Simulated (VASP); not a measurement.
Given:

```
HgSe
1.0
    0.00000     3.13465     3.13465
    3.13465     0.00000     3.13465
    3.13465     3.13465     0.00000
Hg Se
1 1
Direct
  0.00000   0.00000   0.00000
  0.25000   0.25000   0.25000
```

The numbers are results of PBE GGA, VASP's PBE PAW potentials (set 64) (plane waves; VASP 6.6.1), not measurements. Settings: 480 eV cut-off, 10×10×10 Γ-centred mesh, first-order Methfessel-Paxton smearing of 0.10 eV, potentials Hg Se.

Stress in GPa, positive for a compressed cell; the cube axes lie along x, y and z, and the ions stay on their sites.

```json
[
 {"strain": "none", "σxx": "0.01", "σyy": "0.01", "σzz": "0.01"},
 {"strain": "εzz = -2.0 %", "σxx": "0.82", "σyy": "0.82", "σzz": "1.09"},
 {"strain": "εxx = -2.0 %, εyy = -2.0 %, εzz = -2.0 %", "σxx": "3.02", "σyy": "3.02", "σzz": "3.02"}
]
```

Problem. Fit C11 and C12 to these rows, and predict the stress for εyy = +4.0 %.

Solution. Least squares on Δσ_i = −C11 ε_i − C12 (ε_j + ε_k) over all components shown gives C11 = 59 GPa and C12 = 45 GPa, and so σxx, σyy, σzz = -1.80, -2.34, -1.80 GPa. The run gave -1.31, -1.96, -1.31 GPa; the difference holds the non-linear terms and numerical noise.

Left out are shears, moved atoms, failed runs and, from the fit, strains over 2.5 %.

The compound is HgSe in the zinc blende structure.
